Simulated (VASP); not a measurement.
# Which native defect does GePd form most easily?, part 2 of 7

Which native defect is cheapest in GePd, and how does that change with the growth condition? The start is a cell from a database of measured crystal structures.

VASP 6.6.1, plane waves and PAW; the level of theory is named at each step.

So far. Step 2 (Relaxing the host crystal): The run ended after 14 ionic steps, 0.718 eV below its first step, once forces and stress met EDIFFG = -0.02.

### 3. The supercell without the defect

Level of this step: PBEsol; plane waves and PAW (Pd, Ge) (VASP).

System of this step: GePd. The structure is orthorhombic, space group Pnma (No. 62). Conventional cell: a = 5.735 Å, b = 3.554 Å, c = 6.210 Å, α = 90.00°, β = 90.00°, γ = 90.00°. Nearest to Pd lie 6 Ge at 2.48 to 2.64 Å. Nearest to Ge lie 6 Pd at 2.48 to 2.64 Å. Farther neighbours are not listed.

The same cell, mesh and cutoff without the defect give the energy to subtract and, in a gapped host, the band edges to count from, so that most errors cancel.

INCAR reads:

```
SYSTEM = GePd
PREC = Normal
ENCUT = 300
EDIFF = 1E-05
NELM = 120
ISMEAR = 1
SIGMA = 0.2
LREAL = Auto
ALGO = Fast
GGA = PS
LORBIT = 11
LWAVE = .FALSE.
LCHARG = .FALSE.
KPAR = 4
NCORE = 2
```

POSCAR reads:

```
GePd
1.0
   -5.7353034346      3.5540955069      6.2095534371
    5.7353034346     -3.5540955069      6.2095534371
    5.7353034346      3.5540955069     -6.2095534371
Pd Ge
16 16
Direct
    0.5302658260      0.4027106603      0.6224448344
    0.0302658259      0.9027106604      0.6224448344
    0.0302658259      0.4027106603      0.1224448344
    0.5302658259      0.9027106604      0.1224448344
    0.4697341740      0.5972893396      0.3775551656
    0.9697341740      0.0972893397      0.3775551656
    0.9697341740      0.5972893396      0.8775551656
    0.4697341741      0.0972893397      0.8775551656
    0.5302658259      0.4078209916      0.1275551656
    0.0302658259      0.9078209916      0.1275551656
    0.0302658260      0.4078209916      0.6275551656
    0.5302658259      0.9078209916      0.6275551656
    0.4697341741      0.5921790084      0.8724448344
    0.9697341740      0.0921790085      0.8724448344
    0.9697341740      0.5921790084      0.3724448344
    0.4697341740      0.0921790085      0.3724448344
    0.8348414773      0.6170933966      0.5322519194
    0.3348414772      0.1170933967      0.5322519194
    0.3348414772      0.6170933966      0.0322519194
    0.8348414773      0.1170933966      0.0322519194
    0.1651585227      0.3829066034      0.4677480806
    0.6651585228      0.8829066034      0.4677480806
    0.6651585227      0.3829066033      0.9677480806
    0.1651585227      0.8829066034      0.9677480806
    0.3348414772      0.3025895578      0.2177480806
    0.8348414772      0.8025895579      0.2177480806
    0.8348414772      0.3025895578      0.7177480806
    0.3348414772      0.8025895579      0.7177480806
    0.6651585228      0.6974104422      0.7822519194
    0.1651585228      0.1974104422      0.7822519194
    0.1651585228      0.6974104422      0.2822519194
    0.6651585228      0.1974104422      0.2822519194
```

KPOINTS reads:

```
Automatic mesh
0
Gamma
4 4 4
0 0 0
```

PAW data sets: Pd and Ge (PBE family, release 64).

On the command line:

```
> mpirun -np 8 vasp_std
```

Log:

```text
[banner, memory and clock lines left out]
running    8 mpi-ranks, on    1 nodes
 distrk:  each k-point on    2 cores,    4 groups
 distr:  one band on    2 cores,    1 groups

 POSCAR found type information on POSCAR PdGe
 POSCAR found :  2 types and      32 ions
 [... a notice as in an earlier step ...]

 LDA part: xc-table for (Slater+PW92), standard interpolation
 POSCAR, INCAR and KPOINTS ok, starting setup
 FFT: planning ... GRIDC
 FFT: planning ... GRID_SOFT
 FFT: planning ... GRID
 WAVECAR not read
 entering main loop
       N       E                     dE             d eps       ncg     rms          rms(c)
DAV:   1     0.894479362281E+03    0.89448E+03   -0.74667E+04  4824   0.989E+02
DAV:   2    -0.138931038223E+03   -0.10334E+04   -0.98044E+03  5240   0.249E+02
DAV:   3    -0.196353727838E+03   -0.57423E+02   -0.55715E+02  5640   0.527E+01
DAV:   4    -0.197658154709E+03   -0.13044E+01   -0.12936E+01  5552   0.790E+00
DAV:   5    -0.197692681046E+03   -0.34526E-01   -0.34465E-01  5880   0.117E+00    0.337E+01
RMM:   6    -0.191720501876E+03    0.59722E+01   -0.41966E+01  4824   0.176E+01    0.148E+01
RMM:   7    -0.190689381944E+03    0.10311E+01   -0.42969E+00  4895   0.577E+00    0.822E+00
RMM:   8    -0.190465387569E+03    0.22399E+00   -0.69672E-01  5066   0.172E+00    0.114E+00
RMM:   9    -0.190467645706E+03   -0.22581E-02   -0.18426E-01  5419   0.713E-01    0.386E-01
RMM:  10    -0.190469420393E+03   -0.17747E-02   -0.25883E-02  5505   0.326E-01    0.190E-01
RMM:  11    -0.190469929578E+03   -0.50919E-03   -0.11395E-02  5414   0.185E-01    0.647E-02
RMM:  12    -0.190469956377E+03   -0.26798E-04   -0.21510E-03  5401   0.970E-02    0.360E-02
RMM:  13    -0.190470019554E+03   -0.63178E-04   -0.67417E-04  5571   0.408E-02    0.236E-02
RMM:  14    -0.190470024317E+03   -0.47627E-05   -0.13372E-04  5277   0.214E-02    0.135E-02
RMM:  15    -0.190470022682E+03    0.16355E-05   -0.28260E-05  3456   0.111E-02
   1 F= -.19047002E+03 E0= -.19047692E+03  d E =0.207018E-01
```

Wall time 72 s (8 MPI ranks of Intel Xeon 6975P-C (Granite Rapids), shared host); peak memory 2.5 GiB.

OUTCAR, selected parts (step 3):

```text
  LATTYP: Found a body centered orthorhombic cell.
 ALAT       =     7.1081910138
 B/A-ratio  =     1.6137167455
 C/A-ratio  =     1.7471543533

 Found     18 irreducible k-points:

   k-points           NKPTS =     18   k-points in BZ     NKDIM =     18   number of bands    NBANDS=    134

   dimension x,y,z NGX =    40 NGY =   40 NGZ =   40
   dimension x,y,z NGXF=    80 NGYF=   80 NGZF=   80

   ENCUT  =  300.0 eV  22.05 Ry    4.70 a.u.  12.95 12.95 12.95*2*pi/ulx,y,z

   NELECT =     224.0000    total number of electrons

 E-fermi :   8.3039

 k-point     1 :       0.0000    0.0000    0.0000
  band No.  band energies     occupation
    ...
    106       6.7446      2.00000
    107       6.8097      2.00000
    108       6.8097      2.00000
    109       6.9897      2.00000
    110       7.7797      2.00132
    111       8.6982     -0.01752
    112       8.6982     -0.01752
    113       8.7248     -0.01125
    114       8.7347     -0.00943
    115       8.7347     -0.00943
    ...

 k-point     2 :       0.2500   -0.0000    0.0000
  band No.  band energies     occupation
    ...
    107       6.9541      2.00000
    108       6.9541      2.00000
    109       6.9851      2.00000
    110       7.2234      2.00000
    111       8.0807      2.06672
    112       8.6480     -0.03533
    113       8.6480     -0.03533
    114       8.9179     -0.00013
    115       9.0332     -0.00000
    116       9.0332     -0.00000
    ...

  Total        2.5000476      1.1566690      0.9904729      0.0000000      0.0000000      0.0000000
  in kB        7.9113939      3.6602758      3.1343488      0.0000000      0.0000000      0.0000000
  external PRESSURE =       4.9020062 kB  Pullay stress =       0.0000000 kB

  energy-cutoff  :      300.00
  volume of cell :      506.30
      direct lattice vectors                 reciprocal lattice vectors
    -5.735303435  3.554095507  6.209553437     0.000000000  0.140682770  0.080521088
     5.735303435 -3.554095507  6.209553437     0.087179346  0.000000000  0.080521088
     5.735303435  3.554095507 -6.209553437     0.087179346  0.140682770  0.000000000

 POSITION                                       TOTAL-FORCE (eV/Angst)
 -----------------------------------------------------------------------------------
      2.83834      2.66557      1.92826        -0.011085     -0.000000     -0.006229
      8.57365     -0.88852      1.92826        -0.011085     -0.000000     -0.006229
      2.83834     -0.88852      1.92826        -0.011085     -0.000000     -0.006229
      2.83834     -0.88852      8.13782        -0.011085     -0.000000     -0.006229
      2.89696      0.88852      4.28129         0.011085      0.000000      0.006229
     -2.83834      4.44262      4.28129         0.011085      0.000000      0.006229
      2.89696      4.44262      4.28129         0.011085      0.000000      0.006229
      2.89696      4.44262     -1.92826         0.011085      0.000000      0.006229
      0.02931      0.88852      5.03304         0.011085     -0.000000     -0.006229
      5.76461     -2.66557      5.03304         0.011085      0.000000     -0.006229
      5.76461      0.88852     -1.17651         0.011085      0.000000     -0.006229
      5.76461      0.88852      5.03304         0.011085     -0.000000     -0.006229
      5.70599      2.66557      1.17651        -0.011085     -0.000000      0.006229
     -0.02931      6.21967      1.17651        -0.011085     -0.000000      0.006229
     -0.02931      2.66557      7.38607        -0.011085      0.000000      0.006229
     -0.02931      2.66557      1.17651        -0.011085     -0.000000      0.006229
      1.80377      2.66557      5.71082         0.052200     -0.000000      0.009135
      1.80377      2.66557     -0.49873         0.052200     -0.000000      0.009135
      1.80377     -0.88852      5.71082         0.052200     -0.000000      0.009135
     -3.93153      2.66557      5.71082         0.052200     -0.000000      0.009135
      3.93153      0.88852      0.49873        -0.052200      0.000000     -0.009135
      3.93153      0.88852      6.70829        -0.052200      0.000000     -0.009135
      3.93153      4.44262      0.49873        -0.052200      0.000000     -0.009135
      9.66683      0.88852      0.49873        -0.052200      0.000000     -0.009135
      1.06388      0.88852      2.60604        -0.052200     -0.000000      0.009135
      1.06388      0.88852      8.81560        -0.052200      0.000000      0.009135
      1.06388      4.44262      2.60604        -0.052200     -0.000000      0.009135
      6.79918      0.88852      2.60604        -0.052200     -0.000000      0.009135
      4.67143      2.66557      3.60351         0.052200      0.000000     -0.009135
      4.67143      2.66557     -2.60604         0.052200      0.000000     -0.009135
      4.67143     -0.88852      3.60351         0.052200     -0.000000     -0.009135
     -1.06388      2.66557      3.60351         0.052200      0.000000     -0.009135
 -----------------------------------------------------------------------------------
    total drift:                                0.000000     -0.000001     -0.000000

  FREE ENERGIE OF THE ION-ELECTRON SYSTEM (eV)
  ---------------------------------------------------
  free  energy   TOTEN  =      -190.4700226816 eV

  energy  without entropy=     -190.4907245007  energy(sigma->0) =     -190.47692329

 total charge
# of ion       s       p       d       tot
------------------------------------------
    1        0.484   0.596   8.562   9.641
    2        0.484   0.596   8.562   9.641
    3        0.484   0.596   8.562   9.641
    4        0.484   0.596   8.562   9.641
    5        0.484   0.596   8.562   9.641
    6        0.484   0.596   8.562   9.641
    7        0.484   0.596   8.562   9.641
    8        0.484   0.596   8.562   9.641
    9        0.484   0.596   8.562   9.641
   10        0.484   0.596   8.562   9.641
   11        0.484   0.596   8.562   9.641
   12        0.484   0.596   8.562   9.641
   13        0.484   0.596   8.562   9.641
   14        0.484   0.596   8.562   9.641
   15        0.484   0.596   8.562   9.641
   16        0.484   0.596   8.562   9.641
   17        1.150   1.116   0.103   2.369
   18        1.150   1.116   0.103   2.369
   19        1.150   1.116   0.103   2.369
   20        1.150   1.116   0.103   2.369
   21        1.150   1.116   0.103   2.369
   22        1.150   1.116   0.103   2.369
   23        1.150   1.116   0.103   2.369
   24        1.150   1.116   0.103   2.369
   25        1.150   1.116   0.103   2.369
   26        1.150   1.116   0.103   2.369
   27        1.150   1.116   0.103   2.369
   28        1.150   1.116   0.103   2.369
   29        1.150   1.116   0.103   2.369
   30        1.150   1.116   0.103   2.369
   31        1.150   1.116   0.103   2.369
   32        1.150   1.116   0.103   2.369
--------------------------------------------------
tot         26.140  27.389 138.625 192.154

[... 2 parts as in an earlier step ...]

[... 7 further parts left out ...]
```

Numbers from this step:

| Property | Result |
| --- | --- |
| electronic cycles | 15 |
| electrons | 224 |
| free energy (TOTEN) | -190.4700 eV |
| energy at zero smearing | -190.4769 eV |
| Fermi energy | 8.304 eV |

Force (size) by element, in eV/Å:

```csv
element,atoms,mean,spread (r.m.s.),least,largest
Pd,16,0.0127,0.0000,0.0127,0.0127
Ge,16,0.0530,0.0000,0.0530,0.0530
```

The atoms with the largest values:

```csv
atom,"x, y, z (Å)",force (eV/Å)
Ge32,"-1.06, 2.67, 3.60","0.0522, 0.0000, -0.0091"
Ge31,"4.67, -0.89, 3.60","0.0522, 0.0000, -0.0091"
Ge30,"4.67, 2.67, -2.61","0.0522, 0.0000, -0.0091"
Ge29,"4.67, 2.67, 3.60","0.0522, 0.0000, -0.0091"
Ge28,"6.80, 0.89, 2.61","-0.0522, 0.0000, 0.0091"
Ge27,"1.06, 4.44, 2.61","-0.0522, 0.0000, 0.0091"
Ge26,"1.06, 0.89, 8.82","-0.0522, 0.0000, 0.0091"
Ge25,"1.06, 0.89, 2.61","-0.0522, 0.0000, 0.0091"
```

The host is treated as a metal, as its relaxation found a gap under 0.3 eV or none, and only the neutral defect is run.

(Continued in part 3 of 7.)

[Lines on the potential files, build, host, timing and source positions are cut from VASP's logs without a mark.]

[Logs are printed without paths, hosts, clocks, repeated set-up lines and the standing remarks that a program may print on its own settings, such as how far it seeks lower states.]

[Hosts, paths, dates, database ids (printed as entryN), source tags and the programs' standing remarks are cut or masked in the printed files.]

[In band tables of VASP the shares of atoms and orbitals are scaled to a sum of 1 inside the atoms' spheres.]

[Runs that stopped without an error message from VASP are left out.]
